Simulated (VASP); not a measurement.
**From an unnamed-code input to VASP: SrZrO₃ (strained cubic perovskite)**

Unnamed-code input

```yaml
crystal:
  lattice:
    - [4.1891442708, 0.0, 0.0]
    - [0.0, 4.1891442708, 0.0]
    - [0.0, 0.0, 4.128798604]
  atoms:
    - { symbol: Sr, position: [0.0, 0.0, 0.0] }
    - { symbol: Zr, position: [0.5, 0.5, 0.5] }
    - { symbol: O, position: [0.5, 0.5, 0.0] }
    - { symbol: O, position: [0.5, 0.0, 0.5] }
    - { symbol: O, position: [0.0, 0.5, 0.5] }
kpoints:
  mp_grid: { grid: [6, 6, 6] }
  band_path:
    path:
      - [0.0, 0.0, 0.0]
      - [0.0, 0.5, 0.0]
      - [0.5, 0.5, 0.0]
      - [0.5, 0.5, 0.5]
      - [0.489583, -0.5, -0.5]
    npoints: 1
hamiltonian:
  xc: r2scan
scf:
  occupations: { method: fixed }
  n_extra_bands: 5
output:
  forces: true
  stress: true
  eigenvalues: true
```

Q: Which VASP files do the same job?

A: 

INCAR

```
LREAL = .FALSE.
NBANDS = 28
NSW = 0
METAGGA = R2SCAN
LWAVE = .FALSE.
NELM = 120
PREC = Accurate
ALGO = Normal
EDIFF = 1E-7
ISIF = 2
LELF = .TRUE.
LCHARG = .TRUE.
SIGMA = 0.01
IBRION = -1
ISMEAR = 0
ENCUT = 520
LASPH = .TRUE.
```

KPOINTS

```
KPOINTS created by Atomic Simulation Environment
0
Gamma
6 6 6
0 0 0
```

KPOINTS_OPT

```
special points
5
Reciprocal
0.0000000000 0.0000000000 0.0000000000 1
0.0000000000 0.5000000000 0.0000000000 1
0.5000000000 0.5000000000 0.0000000000 1
0.5000000000 0.5000000000 0.5000000000 1
0.4895830000 -0.5000000000 -0.5000000000 1
```

POSCAR

```
Sr Zr O
 1.0000000000000000
     4.1891442708000000    0.0000000000000000    0.0000000000000000
     0.0000000000000000    4.1891442708000000    0.0000000000000000
     0.0000000000000000    0.0000000000000000    4.1287986040000000
 Sr  Zr  O
   1   1   3
Cartesian
  0.0000000000000000  0.0000000000000000  0.0000000000000000
  2.0945721354000004  2.0945721354000004  2.0643993020000004
  2.0945721354000004  2.0945721354000004  0.0000000000000000
  2.0945721354000004  0.0000000000000000  2.0643993020000004
  0.0000000000000000  2.0945721354000004  2.0643993020000004
```

VASP ran with the recommended PBE PAW datasets (40 valence electrons in the cell). Other inputs would serve too.

```json
{"": "gap between bands v and c", "unnamed code": "3.82 eV", "VASP": "3.79 eV"}
{"": "least direct gap", "unnamed code": "4.13 eV", "VASP": "4.12 eV"}
{"": "pressure", "unnamed code": "-2.4 GPa", "VASP": "-2.1 GPa"}
```

The two codes use different PAW datasets and cutoffs. VASP's cell holds 40 valence electrons and the unnamed code's 40. The unnamed code's stress includes a Pulay correction; VASP's doesn't.

Time and hardware: the r2SCAN single point behind this (5 atoms in its input) took 2.4 min on one MPI rank of Intel Xeon Platinum 8488C. Launch command: `mpirun -np 1 vasp_std`. The host was shared with other jobs.
